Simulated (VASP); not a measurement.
# Na3Sc (Pm-3m) in VASP: further runs

Runs on Na3Sc. Level: LDA. Tasks: single point, relaxation of cell and atoms.

Program: VASP 6.6.1. These are calculated values, not measurements. Logs are shortened: lines on timing, memory, paths and dates and some standing lists are left out, and cuts for length are marked.

## 1. The cell of the first run

It takes space group Pm-3m (No. 221, cubic). Conventional cell: a = 4.859 Å, b = 4.859 Å, c = 4.859 Å, α = 90.00°, β = 90.00°, γ = 90.00°. Within 4.5 Å of Sc (site symmetry m-3m) lie 12 Na at 3.44 Å. Na (site symmetry 4/mmm) has 4 Sc at 3.44 Å and 8 Na at 3.44 Å within 4.5 Å.

## 2. Single point, LDA

INCAR

```
SYSTEM = Na3Sc
PREC     = Accurate       ! precision mode
ENCUT    = 520            ! plane-wave cutoff, eV
EDIFF    = 1E-7           ! SCF threshold, eV
ISMEAR   = 0              ! smearing method
SIGMA    = 0.1            ! smearing width, eV
LREAL    = .False.        ! projectors in reciprocal space
LASPH    = .True.         ! aspherical terms in the spheres
NELM     = 80             ! most SCF steps
ALGO     = Normal         ! electronic algorithm
ISIF     = 2              ! what is computed and relaxed
LWAVE    = .False.        ! write WAVECAR
LCHARG   = .True.         ! write CHGCAR
GGA      = CA             ! functional
LELF     = .True.         ! ELF
LVHAR    = .True.       
NBANDS   = 24             ! bands
```

KPOINTS

```
Automatic mesh
0
Gamma
  8 8 8
  0 0 0
```

POSCAR

```
Na3Sc
1.0
    4.8586523675      0.0000000000      0.0000000000
    0.0000000000      4.8586523675      0.0000000000
    0.0000000000      0.0000000000      4.8586523675
Sc Na
1 3
Direct
    0.0000000000      0.0000000000      0.0000000000
    0.0000000000      0.5000000000      0.5000000000
    0.5000000000      0.0000000000      0.5000000000
    0.5000000000      0.5000000000      0.0000000000
```

Potentials or basis: VASP PAW LDA potentials, release 64 (Sc_sv, Na_pv).

Run with:

```console
$ cat potpaw_LDA.64/Sc_sv/POTCAR potpaw_LDA.64/Na_pv/POTCAR > POTCAR
$ mpirun -np 1 vasp_std > vasp.out
```

OUTCAR:

```text
SYSTEM = Na3Sc
   PREC = Accurate
   ENCUT = 520
   EDIFF = 1E-7
   ISMEAR = 0
   LREAL = .False.
   LASPH = .True.
   NELM = 80
   ISIF = 2
   GGA = CA

 ion  position               nearest neighbor table
   1  0.000  0.000  0.000-
   2  0.000  0.500  0.500-
   3  0.500  0.000  0.500-
   4  0.500  0.500  0.000-

  LATTYP: Found a simple cubic cell.
 ALAT       =     4.8586523675

  Lattice vectors:

 A1 = (   4.8586523675,   0.0000000000,   0.0000000000)
 A2 = (   0.0000000000,   4.8586523675,   0.0000000000)
 A3 = (   0.0000000000,   0.0000000000,   4.8586523675)

Analysis of symmetry for initial positions (statically):
=====================================================================
 Subroutine PRICEL returns:
 Original cell was already a primitive cell.

 Routine SETGRP: Setting up the symmetry group for a
 simple cubic supercell.

 Subroutine GETGRP returns: Found 48 space group operations
 (whereof 48 operations were pure point group operations)
 out of a pool of 48 trial point group operations.

The static configuration has the point symmetry O_h .

Analysis of symmetry for dynamics (positions and initial velocities):
=====================================================================
 Subroutine PRICEL returns:
 Original cell was already a primitive cell.

 Routine SETGRP: Setting up the symmetry group for a
 simple cubic supercell.

 Subroutine GETGRP returns: Found 48 space group operations
 (whereof 48 operations were pure point group operations)
 out of a pool of 48 trial point group operations.

The dynamic configuration has the point symmetry O_h .

 Subroutine INISYM returns: Found 48 space group operations
 (whereof 48 operations are pure point group operations),
 and found     1 'primitive' translations

----------------------------------------------------------------------------------------

                                     Primitive cell

  volume of cell :     114.6958

  direct lattice vectors                    reciprocal lattice vectors
     4.858652368  0.000000000  0.000000000     0.205818388  0.000000000  0.000000000
     0.000000000  4.858652368  0.000000000     0.000000000  0.205818388  0.000000000
     0.000000000  0.000000000  4.858652368     0.000000000  0.000000000  0.205818388

  length of vectors
     4.858652368  4.858652368  4.858652368     0.205818388  0.205818388  0.205818388

  position of ions in fractional coordinates (direct lattice)
     0.000000000  0.000000000  0.000000000
     0.000000000  0.500000000  0.500000000
     0.500000000  0.000000000  0.500000000
     0.500000000  0.500000000  0.000000000

  ion indices of the primitive-cell ions
   primitive index   ion index
                 1           1
                 2           2
                 3           3
                 4           4

----------------------------------------------------------------------------------------

 KPOINTS: Automatic mesh

Automatic generation of k-mesh.
 Grid dimensions read from file:
 generate k-points for:    8    8    8

 Generating k-lattice:

  Cartesian coordinates                     Fractional coordinates (reciprocal lattice)
     0.025727299  0.000000000  0.000000000     0.125000000  0.000000000  0.000000000
     0.000000000  0.025727299  0.000000000     0.000000000  0.125000000  0.000000000
     0.000000000  0.000000000  0.025727299     0.000000000  0.000000000  0.125000000

  Length of vectors
     0.025727299  0.025727299  0.025727299

  Shift w.r.t. Gamma in fractional coordinates (k-lattice)
     0.000000000  0.000000000  0.000000000

 Subroutine IBZKPT returns following result:
 ===========================================

 Found     35 irreducible k-points:

 Following reciprocal coordinates:
            Coordinates               Weight
  0.000000  0.000000  0.000000      1.000000
  0.125000  0.000000  0.000000      6.000000
  0.250000  0.000000  0.000000      6.000000
  0.375000  0.000000  0.000000      6.000000
  0.500000  0.000000  0.000000      3.000000
  0.125000  0.125000  0.000000     12.000000
[... 16 lines left out ...]
  0.375000  0.375000  0.125000     24.000000
  0.500000  0.375000  0.125000     24.000000
 [... further k-points ...]
   k-points           NKPTS =     35   k-points in BZ     NKDIM =     35   number of bands    NBANDS=     24
   number of dos      NEDOS =    301   number of ions     NIONS =      4
   total plane-waves  NPLWV =  46656
   dimension x,y,z NGX =    36 NGY =   36 NGZ =   36
   dimension x,y,z NGXF=    72 NGYF=   72 NGZF=   72
   ions per type =               1   3
   NGX,Y,Z   is equivalent  to a cutoff of  12.32, 12.32, 12.32 a.u.
   NGXF,Y,Z  is equivalent  to a cutoff of  24.64, 24.64, 24.64 a.u.
 SYSTEM =  Na3Sc
   PREC   = accura    normal or accurate (medium, high low for compatibility)
   ISTART =      0    job   : 0-new  1-cont  2-samecut
   ICHARG =      2    charge: 1-file 2-atom 10-const
   ISPIN  =      1    spin polarized calculation?
   LNONCOLLINEAR =      F non collinear calculations
   LSORBIT =      F    spin-orbit coupling
   LASPH  =      T    aspherical Exc in radial PAW
   ENCUT  =  520.0 eV  38.22 Ry    6.18 a.u.   9.03  9.03  9.03*2*pi/ulx,y,z
   NELM   =     80;   NELMIN=  2; NELMDL= -5     # of ELM steps
   EDIFF  = 0.1E-06   stopping-criterion for ELM
   LREAL  =      F    real-space projection
   EDIFFG = 0.1E-05   stopping-criterion for IOM
   NSW    =      0    number of steps for IOM
   IBRION =     -1    ionic relax: 0-MD 1-quasi-New 2-CG
   NFREE  =      0    steps in history (QN), initial steepest desc. (CG)
   ISIF   =      2    stress and relaxation
   ISYM   =      2    0-nonsym 1-usesym 2-fastsym
   POTIM  = 0.5000    time-step for ionic-motion
   TEBEG  =    0.0;   TEEND  =   0.0 temperature during run
   PSTRESS=    0.0 pullay stress
   NELECT =      32.0000    total number of electrons
   NUPDOWN=      -1.0000    fix difference up-down
   EMIN   =  10.00;   EMAX   =-10.00  energy-range for DOS
   EFERMI =   0.00;   METHOD = LEGACY
   ISMEAR =     0;   SIGMA  =   0.10  broadening in eV -4-tet -1-fermi 0-gaus
   EFERMI_NEDOS =   21; number of points for ismear=-14 and -15
   IALGO  =     38    algorithm
   IMIX   =      4    mixing-type and parameters
     AMIX     =   0.40;   BMIX     =  1.00
     AMIX_MAG =   1.60;   BMIX_MAG =  1.00
  volume/ion in A,a.u.               =      28.67       193.50
  Fermi-wavevector in a.u.,A,eV,Ry     =   1.069734  2.021504 15.569556  1.144330
  Thomas-Fermi vector in A             =   2.205422
   LORBIT       =      0    0 simple, 1 ext, 2 COOP (PROOUT), +10 PAW based schemes
   GGA     = CA    functional components
   LHFCALC =     F    Hartree Fock is set to
   AEXX    =    0.0000 exact exchange contribution
   IVDW    =     0    specifies the selected vdW correction
   LEPSILON=     F    determine dielectric tensor
   LRPA    =     F    only Hartree local field effects (RPA)
 non-spin polarized calculation
 Gauss-broadening in eV      SIGMA  =   0.10
  energy-cutoff  :      520.00
  volume of cell :      114.70
 maximum number of plane-waves:      3136
   NGX = 19   NGY = 19   NGZ = 19

 number of electron      31.9999955 magnetization

 Free energy of the ion-electron system (eV)
  ---------------------------------------------------
  ext. energy  EPLUGINS =         0.00000000
  ---------------------------------------------------
  free energy    TOTEN  =        -9.33169643 eV

  energy without entropy =       -9.30606924  energy(sigma->0) =       -9.31888284

 E-fermi :   1.2432     XC(G=0):  -8.0503

 val. band max:        1.2336603580   @ k =   0.5000   0.3750   0.3750
 cond. band min:       1.2640699557   @ k =   0.5000   0.2500   0.0000
 fundamental gap:      0.0304095977
 Fermi energy:         1.2432431322

 k-point     1 :       0.0000    0.0000    0.0000
  band No.  band energies     occupation
      1     -48.8107      2.00000
      2     -27.7608      2.00000
      3     -27.7608      2.00000
      4     -27.7608      2.00000
      5     -22.9932      2.00000
      6     -22.9932      2.00000
[... 16 lines left out ...]
     23       3.9579      0.00000
     24       6.3427      0.00000

 k-point     2 :       0.1250    0.0000    0.0000
  band No.  band energies     occupation
      1     -48.8107      2.00000
      2     -27.7610      2.00000
      3     -27.7607      2.00000
      4     -27.7607      2.00000
      5     -22.9921      2.00000
      6     -22.9921      2.00000
[... 16 lines left out ...]
     23       4.4494      0.00000
     24       6.3820      0.00000

 k-point     3 :       0.2500    0.0000    0.0000
  band No.  band energies     occupation
      1     -48.8107      2.00000
      2     -27.7617      2.00000
      3     -27.7606      2.00000
      4     -27.7606      2.00000
      5     -22.9891      2.00000
      6     -22.9891      2.00000
[... 16 lines left out ...]
     23       4.7446      0.00000
     24       6.5089      0.00000

 k-point     4 :       0.3750    0.0000    0.0000
  band No.  band energies     occupation
      1     -48.8107      2.00000
      2     -27.7623      2.00000
      3     -27.7605      2.00000
      4     -27.7605      2.00000
      5     -22.9856      2.00000
      6     -22.9856      2.00000
[... 16 lines left out ...]
     23       4.7971      0.00000
     24       6.5750      0.00000

 k-point     5 :       0.5000    0.0000    0.0000
  band No.  band energies     occupation
      1     -48.8107      2.00000
      2     -27.7626      2.00000
      3     -27.7605      2.00000
      4     -27.7605      2.00000
      5     -22.9841      2.00000
      6     -22.9841      2.00000
[... 451 lines left out ...]
 k-point    22 :       0.5000    0.2500    0.1250
  band No.  band energies     occupation
      1     -48.8107      2.00000
      2     -27.7626      2.00000
      3     -27.7615      2.00000
      4     -27.7607      2.00000
      5     -22.9995      2.00000
      6     -22.9727      2.00000
[... 16 lines left out ...]
     23       4.4043      0.00000
     24       5.5174      0.00000

 k-point    23 :       0.3750    0.3750    0.1250
  band No.  band energies     occupation
      1     -48.8107      2.00000
      2     -27.7624      2.00000
      3     -27.7623      2.00000
      4     -27.7606      2.00000
      5     -23.0027      2.00000
      6     -22.9716      2.00000
[... 16 lines left out ...]
     23       4.5852      0.00000
     24       5.9216      0.00000

 k-point    24 :       0.5000    0.3750    0.1250
  band No.  band energies     occupation
      1     -48.8106      2.00000
      2     -27.7626      2.00000
      3     -27.7623      2.00000
      4     -27.7606      2.00000
      5     -23.0036      2.00000
      6     -22.9727      2.00000
[... 16 lines left out ...]
     23       4.8355      0.00000
     24       5.6957      0.00000

 [... further k-points ...]
[... 5 lines left out ...]
  --------------------------------------------------------------------------------------
  -------------------------------------------------------------------------------------
  Total        0.0160919      0.0160919      0.0160919      0.0000000     -0.0000000      0.0000000
  in kB        0.2247865      0.2247865      0.2247865      0.0000000     -0.0000000      0.0000000
  external PRESSURE =       0.2247865 kB  Pullay stress =       0.0000000 kB

 VOLUME and BASIS-vectors are now :
 -----------------------------------------------------------------------------
  energy-cutoff  :      520.00
  volume of cell :      114.70
      direct lattice vectors                 reciprocal lattice vectors
     4.858652368  0.000000000  0.000000000     0.205818388  0.000000000  0.000000000
     0.000000000  4.858652368  0.000000000     0.000000000  0.205818388  0.000000000
     0.000000000  0.000000000  4.858652368     0.000000000  0.000000000  0.205818388

 POSITION                                       TOTAL-FORCE (eV/Angst)
 -----------------------------------------------------------------------------------
      0.00000      0.00000      0.00000         0.000000      0.000000      0.000000
      0.00000      2.42933      2.42933         0.000000      0.000000      0.000000
      2.42933      0.00000      2.42933         0.000000      0.000000      0.000000
      2.42933      2.42933      0.00000         0.000000      0.000000      0.000000
 -----------------------------------------------------------------------------------
    total drift:                                0.000000      0.000000      0.000000

  FREE ENERGIE OF THE ION-ELECTRON SYSTEM (eV)
  ---------------------------------------------------
  free  energy   TOTEN  =        -9.3316964338 eV

  energy  without entropy=       -9.3060692379  energy(sigma->0) =       -9.31888284
```

It took 50 s on 1 thread of AMD EPYC 9R45 (Zen 5), shared host; peak memory 0.19 GiB.

What came out:

| Item | Value |
| --- | --- |
| Free energy | -9.3317 eV |
| Pressure | 0.0 GPa |
| Band gap on the k mesh | zero (band 16 reaches 1.33 eV, above the bottom of band 17 at 0.55 eV) |

## 3. Relaxation of cell and atoms, LDA

INCAR

```
SYSTEM = Na3Sc
PREC = Accurate
ENCUT = 600
EDIFF = 1E-6
ISMEAR = 0
SIGMA = 0.1
LREAL = .False.
LASPH = .True.
NELM = 80
ALGO = Normal
ISIF = 3
LWAVE = .False.
LCHARG = .False.
GGA = CA
IBRION = 2
NSW = 100
EDIFFG = -0.005
```

KPOINTS is that of step 2.

POSCAR

```
Na3Sc
1.0
    4.8561700000      0.0000000000      0.0000000000
    0.0000000000      4.8561700000      0.0000000000
    0.0000000000      0.0000000000      4.8561700000
Sc Na
1 3
Direct
    0.0000000000      0.0000000000      0.0000000000
    0.0000000000      0.5000000000      0.5000000000
    0.5000000000      0.0000000000      0.5000000000
    0.5000000000      0.5000000000      0.0000000000
```

Potentials or basis: VASP PAW LDA potentials, release 64 (Sc_sv, Na_pv).

Run with:

```console
$ cat potpaw_LDA.64/Sc_sv/POTCAR potpaw_LDA.64/Na_pv/POTCAR > POTCAR
$ mpirun -np 1 vasp_std > vasp.out
```

It took 72 s on 1 thread of AMD EPYC 9R45 (Zen 5), shared host; peak memory 0.23 GiB.

It converged, with:

* Free energy: -9.3318 eV
* Relaxed volume: 28.68 Å³/atom
* Relaxed cell: a = 4.859 Å, b = 4.859 Å, c = 4.859 Å, α = 90.00°, β = 90.00°, γ = 90.00°
* Space group after relaxing (to 0.05 Å): Pm-3m (No. 221)
* Energy gained by relaxing: 0.0 meV/atom
* Ionic steps: 2
* Pressure after relaxing: 0.0 GPa
* Band gap on the k mesh: zero (band 16 reaches 1.33 eV, above the bottom of band 17 at 0.55 eV)

Final structure:
```
Sc Na
1.0
     4.85889    0.00000    0.00000
     0.00000    4.85889    0.00000
     0.00000    0.00000    4.85889
Sc Na
1 3
Direct
  0.00000 0.00000 0.00000
  0.00000 0.50000 0.50000
  0.50000 0.00000 0.50000
  0.50000 0.50000 0.00000
```

Levels at points of the mesh, in eV from the Fermi level:
```tsv
k point	band 12	band 13	band 14	band 15	band 16	band 17	band 18	band 19	band 20
(0.00, 0.00, 0.00)	-24.17	-24.17	-4.03	-0.11	-0.11	0.82	0.82	0.82	2.05
(0.50, 0.00, 0.00)	-24.18	-24.18	-2.64	-2.10	0.07	0.45	0.45	0.87	1.08
(0.50, 0.50, 0.00)	-24.19	-24.17	-1.34	-1.06	-0.69	-0.69	0.57	0.57	0.98
(0.50, 0.50, 0.50)	-24.17	-24.17	-0.33	-0.33	-0.33	0.46	0.46	0.46	0.49
```
